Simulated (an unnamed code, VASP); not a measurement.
# Ni (Ni(110)-(3x1) missing row) in two plane-wave programs, part 2 of 2

Aim: how closely do two programs agree when they are given the same cell, functional and k mesh? The cell is taken from a series of runs on this material, whose earlier steps may have relaxed, scaled, displaced or heated it; both programs get it as it stands.

VASP 6.6.1 and the unnamed code.

So far: Starting point; the unnamed code: single point, RPBE.

## (3) VASP: single point, RPBE

Level of this step: RPBE, spin-polarised from a ferromagnetic start; plane waves and PAW (Ni) (VASP).

The same cell, functional, mesh and smearing now go to VASP, with its own data sets.

Lines of VASP's logs that name or quote its potential files are left out.

INCAR

```
SYSTEM = Ni
PREC = Accurate
ENCUT = 520
EDIFF = 1E-06
NELM = 200
ISMEAR = -1
SIGMA = 0.05
LREAL = .FALSE.
ALGO = Normal
GGA = RP
NBANDS = 100
ISPIN = 2
MAGMOM = 0.8 0.8 0.82 0.71 0.71 0.71 0.75 0.75 0.73 0.68 0.74 0.74 0.84 0.84
LASPH = .TRUE.
LMAXMIX = 4
LORBIT = 11
LWAVE = .FALSE.
LCHARG = .FALSE.
ISIF = 2
LDIPOL = .TRUE.
IDIPOL = 3
DIPOL = 0.5 0.5 0.49
LVHAR = .TRUE.
GGA_COMPAT = .FALSE.
NELMDL = -8
KPAR = 4
```

POSCAR

```
Ni
1.0
    3.5200000000      0.0000000000      0.0000000000
    0.0000000000      7.4670476093      0.0000000000
    0.0000000000      0.0000000000     21.9780317396
Ni
14
Direct
    0.0000000000      0.0000000017      0.3867498282
    0.0000000000      0.3333333317      0.3867498282
    0.0000000000      0.6666666667      0.3867498282
    0.5000000000      0.1666666667      0.4433749141
    0.5000000000      0.5000000017      0.4433749141
    0.5000000000      0.8333333317      0.4433749141
    0.0000000000      0.9983629386      0.4974990542
    0.0000000000      0.3349703948      0.4974990542
    0.0000000000      0.6666666667      0.5005356756
    0.5000000000      0.1666666667      0.5561528876
    0.5000000000      0.5015453676      0.5552853696
    0.5000000000      0.8317879658      0.5552853696
    0.0000000000      0.0024470241      0.6048822674
    0.0000000000      0.3308863092      0.6048822674
```

KPOINTS

```
Automatic mesh
0
Gamma
18 8 1
0 0 0
```

The projector-augmented-wave data sets are Ni (PBE family, release 64).

Launch:

```bash
mpirun -np 4 vasp_std
```

Numbers of over 12 decimals in the logs are rounded to 6 here.

Output:

```text
[banner, memory and clock lines left out]
running    4 mpi-ranks, on    1 nodes
 distrk:  each k-point on    1 cores,    4 groups
 distr:  one band on    1 cores,    1 groups

 POSCAR found type information on POSCAR Ni
 POSCAR found :  1 types and      14 ions
|                                                                             |
|               ----> ADVICE to this user running VASP <----                  |
|                                                                             |
|     You enforced a specific xc type in the INCAR file but a different       |
|     [... a line on the potential file left out ...]
|     I HOPE YOU KNOW WHAT YOU ARE DOING!                                     |
|                                                                             |

 LDA part: xc-table for (Slater+PW92), standard interpolation
 POSCAR, INCAR and KPOINTS ok, starting setup
 FFT: planning ... GRIDC
 FFT: planning ... GRID_SOFT
 FFT: planning ... GRID
 WAVECAR not read
 entering main loop
       N       E                     dE             d eps       ncg     rms          rms(c)
DAV:   1     0.990844629139E+03    0.99084E+03   -0.58746E+04 20008   0.138E+03
DAV:   2     0.408815805205E+01   -0.98676E+03   -0.93081E+03 20000   0.314E+02
DAV:   3    -0.713871476373E+02   -0.75475E+02   -0.68880E+02 21644   0.123E+02
DAV:   4    -0.732589443910E+02   -0.18718E+01   -0.18596E+01 21728   0.219E+01
DAV:   5    -0.733051038133E+02   -0.46159E-01   -0.46156E-01 29440   0.203E+00
DAV:   6    -0.733057646441E+02   -0.66083E-03   -0.66082E-03 28584   0.253E-01
DAV:   7    -0.733057938921E+02   -0.29248E-04   -0.29248E-04 29408   0.371E-02
DAV:   8    -0.733057948058E+02   -0.91369E-06   -0.91368E-06 16960   0.592E-03    0.326E+01
DAV:   9    -0.765693577566E+02   -0.32636E+01   -0.95146E+01 22452   0.115E+02    0.517E+01
DAV:  10    -0.733748298196E+02    0.31945E+01   -0.72009E+01 22436   0.130E+02    0.463E+01
DAV:  11    -0.943027253323E+02   -0.20928E+02   -0.52636E+01 22824   0.112E+02    0.753E+01
DAV:  12    -0.667390921795E+02    0.27564E+02   -0.60939E+01 25772   0.556E+01    0.332E+01
DAV:  13    -0.646722884483E+02    0.20668E+01   -0.17543E+01 21940   0.597E+01    0.281E+01
DAV:  14    -0.657886668965E+02   -0.11164E+01   -0.17193E+01 21384   0.653E+01    0.400E+01
[...]
DAV:  46    -0.622920106133E+02   -0.20131E-04   -0.65509E-07 14428   0.574E-03    0.999E-03
DAV:  47    -0.622920270167E+02   -0.16403E-04   -0.46445E-07 13820   0.439E-03    0.741E-03
DAV:  48    -0.622920327158E+02   -0.56991E-05   -0.18404E-07 13736   0.360E-03    0.391E-03
DAV:  49    -0.622920397074E+02   -0.69916E-05   -0.16620E-07 13336   0.282E-03    0.172E-03
DAV:  50    -0.622920472072E+02   -0.74998E-05   -0.24192E-07 13344   0.252E-03    0.128E-03
DAV:  51    -0.622920515608E+02   -0.43536E-05   -0.91876E-08 13328   0.138E-03    0.126E-03
DAV:  52    -0.622920551423E+02   -0.35815E-05   -0.13312E-07 13228   0.172E-03    0.129E-03
DAV:  53    -0.622920561145E+02   -0.97224E-06   -0.30903E-08 13284   0.122E-03
   1 F= -.62292056E+02 E0= -.62181681E+02  d E =-.220750E+00  mag=     9.9248
```

From OUTCAR (step 3):

```text
ion  position               nearest neighbor table
   1  0.000  0.000  0.387-   7 2.43   2 2.49   4 2.49   4 2.49   3 2.49   6 2.49   6 2.49
   2  0.000  0.333  0.387-   8 2.43   1 2.49   4 2.49   4 2.49   3 2.49   5 2.49   5 2.49
   3  0.000  0.667  0.387-   6 2.49   6 2.49   5 2.49   5 2.49   1 2.49   2 2.49   9 2.50
   4  0.500  0.167  0.443-   7 2.47   8 2.47   7 2.47   8 2.47  10 2.48   2 2.49   2 2.49   1 2.49
                             1 2.49   5 2.49   6 2.49
   5  0.500  0.500  0.443-   8 2.46   8 2.46  11 2.46   6 2.49   3 2.49   3 2.49   4 2.49   2 2.49
                             2 2.49   9 2.49   9 2.49
   6  0.500  0.833  0.443-   7 2.46   7 2.46  12 2.46   5 2.49   3 2.49   3 2.49   4 2.49   1 2.49
                             1 2.49   9 2.49   9 2.49
   7  0.000  0.998  0.497-  13 2.36   1 2.43   6 2.46   6 2.46   4 2.47   4 2.47   9 2.48  12 2.50
                            12 2.50   8 2.51  10 2.52  10 2.52
   8  0.000  0.335  0.497-  14 2.36   2 2.43   5 2.46   5 2.46   4 2.47   4 2.47   9 2.48  11 2.50
                            11 2.50   7 2.51  10 2.52  10 2.52
   9  0.000  0.667  0.501-  12 2.46  12 2.46  11 2.46  11 2.46   7 2.48   8 2.48   6 2.49   6 2.49
                             5 2.49   5 2.49   3 2.50
  10  0.500  0.167  0.556-  14 2.40  14 2.40  13 2.40  13 2.40   4 2.48  11 2.50  12 2.50   7 2.52
                             8 2.52   7 2.52   8 2.52
  11  0.500  0.502  0.555-  14 2.43  14 2.43   5 2.46   9 2.46   9 2.46  12 2.47  10 2.50   8 2.50
                             8 2.50
  12  0.500  0.832  0.555-  13 2.43  13 2.43   6 2.46   9 2.46   9 2.46  11 2.47  10 2.50   7 2.50
                             7 2.50
  13  0.000  0.002  0.605-   7 2.36  10 2.40  10 2.40  12 2.43  12 2.43  14 2.45
  14  0.000  0.331  0.605-   8 2.36  10 2.40  10 2.40  11 2.43  11 2.43  13 2.45

  LATTYP: Found a simple orthorhombic cell.
 ALAT       =     3.5200000000
 B/A-ratio  =     2.1213203436
 C/A-ratio  =     6.2437590169

 Subroutine GETGRP returns: Found  4 space group operations
 (whereof  2 operations were pure point group operations)

The static configuration has the point symmetry C_1h.
 The point group associated with its full space group is C_2v.

 Found     50 irreducible k-points:

   k-points           NKPTS =     50   k-points in BZ     NKDIM =     50   number of bands    NBANDS=    100

   dimension x,y,z NGX =    28 NGY =   56 NGZ =  168
   dimension x,y,z NGXF=    56 NGYF=  112 NGZF=  336

   ENCUT  =  520.0 eV  38.22 Ry    6.18 a.u.   6.54 13.88 40.86*2*pi/ulx,y,z

   NELECT =     140.0000    total number of electrons

 k-points in reciprocal lattice and weights: Automatic mesh
   0.00000000  0.00000000  0.00000000       0.007
   0.05555556  0.00000000  0.00000000       0.014
   0.11111111  0.00000000  0.00000000       0.014
   0.16666667  0.00000000  0.00000000       0.014
   0.22222222  0.00000000  0.00000000       0.014
   0.27777778  0.00000000  0.00000000       0.014
   0.33333333  0.00000000  0.00000000       0.014
   0.38888889  0.00000000  0.00000000       0.014
   0.44444444  0.00000000  0.00000000       0.014
[...]
0.50000000  0.50000000  0.00000000       0.007

 dipolmoment           0.000000      0.000000     -0.000782 electrons x Angstroem

 average (electrostatic) potential at core
       1 -91.7726       2 -91.7726       3 -91.8138       4 -92.1077       5 -92.0918
       6 -92.0918       7 -92.2500       8 -92.2500       9 -92.1215      10 -92.0902
      11 -91.9356      12 -91.9356      13 -91.8461      14 -91.8461

 E-fermi :  -0.5898

 spin component 1
 k-point     1 :       0.0000    0.0000    0.0000
  band No.  band energies     occupation
    ...
     73      -1.1821      0.99999
     74      -1.1393      0.99998
     75      -1.0774      0.99994
     76      -1.0288      0.99985
     77      -0.9995      0.99972
     78       0.6001      0.00000
     79       0.6604      0.00000
     80       1.1986      0.00000
     81       2.9069      0.00000
     82       3.0407      0.00000
    ...

 k-point     2 :       0.0556    0.0000    0.0000
  band No.  band energies     occupation
    ...
     73      -1.1946      0.99999
     74      -1.1345      0.99998
     75      -1.0999      0.99996
     76      -1.0438      0.99989
     77      -0.9605      0.99940
     78       0.6470      0.00000
     79       0.7244      0.00000
     80       1.2438      0.00000
     81       2.9214      0.00000
     82       3.0515      0.00000
    ...

 k-point     3 :       0.1111    0.0000    0.0000
  band No.  band energies     occupation
    ...
     73      -1.1726      0.99999
     74      -1.1415      0.99998
     75      -1.0941      0.99996
     76      -1.0606      0.99992
     77      -0.8303      0.99191
     78       0.7664      0.00000
     79       0.9039      0.00000
     80       1.3829      0.00000
     81       2.3890      0.00000
     82       3.0296      0.00000
    ...

 k-point     4 :       0.1667    0.0000    0.0000
  band No.  band energies     occupation
    ...
     73      -1.1813      0.99999
     74      -1.1234      0.99998
     75      -1.0830      0.99995
     76      -0.8470      0.99419
     77      -0.5940      0.52077
     78       0.9205      0.00000
     79       1.1727      0.00000
     80       1.5885      0.00000
     81       1.6225      0.00000
     82       3.1510      0.00000
    ...

 k-point     5 :       0.2222    0.0000    0.0000
  band No.  band energies     occupation
    ...
     71      -1.2451      1.00000
     72      -1.2362      1.00000
     73      -1.2000      0.99999
     74      -1.1474      0.99999
     75      -0.9856      0.99964
     76      -0.5640      0.37379
     77      -0.2889      0.00243
     78       0.7673      0.00000
     79       1.1068      0.00000
     80       1.5078      0.00000
    ...

 k-point     6 :       0.2778    0.0000    0.0000
  band No.  band energies     occupation
    ...
     71      -1.2901      1.00000
     72      -1.2769      1.00000
     73      -1.2127      1.00000
     74      -1.1589      0.99999
     75      -0.8541      0.99496
     76      -0.2402      0.00092
     77       0.0040      0.00001
     78       0.0840      0.00000
     79       1.2543      0.00000
     80       1.8903      0.00000
    ...

  Total       -1.6800030     -1.1827103      2.8659801      0.0000000      0.0000000      0.0000000
  in kB       -4.6595101     -3.2802625      7.9488330      0.0000000      0.0000000      0.0000000
  external PRESSURE =       0.0030201 kB  Pullay stress =       0.0000000 kB

  energy-cutoff  :      520.00
  volume of cell :      577.67
      direct lattice vectors                 reciprocal lattice vectors
     3.520000000  0.000000000  0.000000000     0.284090909  0.000000000  0.000000000
     0.000000000  7.467047609  0.000000000     0.000000000  0.133921739  0.000000000
     0.000000000  0.000000000 21.978031740     0.000000000  0.000000000  0.045499980

 POSITION                                       TOTAL-FORCE (eV/Angst)
 -----------------------------------------------------------------------------------
      0.00000      0.00000      8.50000         0.000000      0.026337      0.226522
      0.00000      2.48902      8.50000         0.000000     -0.026337      0.226522
      0.00000      4.97803      8.50000         0.000000      0.000000      0.450333
      1.76000      1.24451      9.74451         0.000000      0.000000     -0.779804
      1.76000      3.73352      9.74451         0.000000      0.149205     -0.710883
      1.76000      6.22254      9.74451         0.000000     -0.149205     -0.710883
      0.00000      7.45482     10.93405         0.000000      0.006108      0.007014
      0.00000      2.50124     10.93405         0.000000     -0.006108      0.007014
      0.00000      4.97803     11.00079         0.000000      0.000000      0.007386
      1.76000      1.24451     12.22315         0.000000      0.000000      0.133456
      1.76000      3.74506     12.20408         0.000000      0.047695      0.182615
      1.76000      6.21100     12.20408         0.000000     -0.047695      0.182615
      0.00000      0.01827     13.29412         0.000000     -0.079669      0.389046
      0.00000      2.47074     13.29412         0.000000      0.079669      0.389046
 -----------------------------------------------------------------------------------
    total drift:                                0.000000     -0.000066      0.001228

  FREE ENERGIE OF THE ION-ELECTRON SYSTEM (eV)
  ---------------------------------------------------
  free  energy   TOTEN  =       -62.2920561145 eV

  energy  without entropy=      -62.0713063040  energy(sigma->0) =      -62.18168121

 vacuum level on the upper side and lower side of the slab         3.688         3.693

 total charge
# of ion       s       p       d       tot
------------------------------------------
    1        0.463   0.294   8.325   9.082
    2        0.463   0.294   8.325   9.082
    3        0.456   0.291   8.316   9.063
    4        0.492   0.472   8.302   9.267
    5        0.491   0.468   8.304   9.264
    6        0.491   0.468   8.304   9.264
    7        0.502   0.511   8.313   9.326
    8        0.502   0.511   8.313   9.326
    9        0.490   0.465   8.306   9.262
   10        0.501   0.483   8.318   9.303
   11        0.490   0.396   8.312   9.199
   12        0.490   0.396   8.312   9.199
   13        0.480   0.291   8.341   9.113
   14        0.480   0.291   8.341   9.113
--------------------------------------------------
tot          6.795   5.633 116.432 128.860

 magnetization (x)
# of ion       s       p       d       tot
------------------------------------------
    1       -0.000  -0.016   0.779   0.763
    2       -0.000  -0.016   0.779   0.763
    3        0.002  -0.017   0.807   0.792
    4       -0.008  -0.028   0.705   0.669
    5       -0.008  -0.027   0.698   0.663
    6       -0.008  -0.027   0.698   0.663
    7       -0.008  -0.028   0.731   0.694
    8       -0.008  -0.028   0.731   0.694
    9       -0.008  -0.025   0.720   0.687
   10       -0.009  -0.024   0.673   0.640
   11       -0.007  -0.025   0.729   0.696
   12       -0.007  -0.025   0.729   0.696
   13       -0.000  -0.010   0.822   0.812
   14       -0.000  -0.010   0.822   0.812
--------------------------------------------------
tot         -0.069  -0.308  10.422  10.044

[... 6 further parts left out ...]
```

## (4) Differences

Known differences besides the potentials themselves: VASP starts from the moments at which the unnamed code ended; the data sets hold 252 valence electrons in the unnamed code (on its default PAW (the set named soft_2) files) and 140 in VASP; the cutoff is 420 eV in the unnamed code and 520 eV in VASP; the unnamed code makes its cores anew for this functional, VASP keeps those of its PBE data sets; site moments are counted in spheres of each program's own size. Total energies have different zeros and are not compared.

Both answers:

```csv
quantity,unnamed code,VASP,difference
total moment (μB),10.12,9.92,+0.20
moment on Ni13 (μB),0.84,0.81,+0.03
moment on Ni14 (μB),0.84,0.81,+0.03
moment on Ni3 (μB),0.82,0.79,+0.03
moment on Ni1 (μB),0.80,0.76,+0.03
moment on Ni2 (μB),0.80,0.76,+0.03
moment on Ni12 (μB),0.74,0.70,+0.04
moment on Ni11 (μB),0.74,0.70,+0.04
moment on Ni8 (μB),0.75,0.69,+0.05
"work function, lower of the two faces (eV)",4.29,4.28,+0.01
"work function, higher of the two faces (eV)",4.29,4.28,+0.01
```

Where the cell holds vacuum, a pressure given here is an average over it and none of the material.

## (5) What came out

* difference in work function, lower of the two faces (single point, RPBE): 0.012 eV

**Reading.** The difference in work function, lower of the two faces is 0.012 eV (single point, RPBE). The data sets hold unlike numbers of valence electrons (252 in the unnamed code and 140 in VASP), so part of the differences may come from the potentials. Such differences can come from data sets, numerical settings and the points named under the comparisons, not from the functional's error against experiment.

[Lines on the potential files, build, host, timing and source positions are cut from VASP's logs without a mark.]

[Logs are printed without paths, hosts, clocks, repeated set-up lines and the standing remarks that a program may print on its own settings, such as how far it seeks lower states.]

[Hosts, paths, dates, database ids (printed as entryN), source tags and the programs' standing remarks are cut or masked in the printed files.]

[VASP runs that did not converge can be left out without a line of their own.]
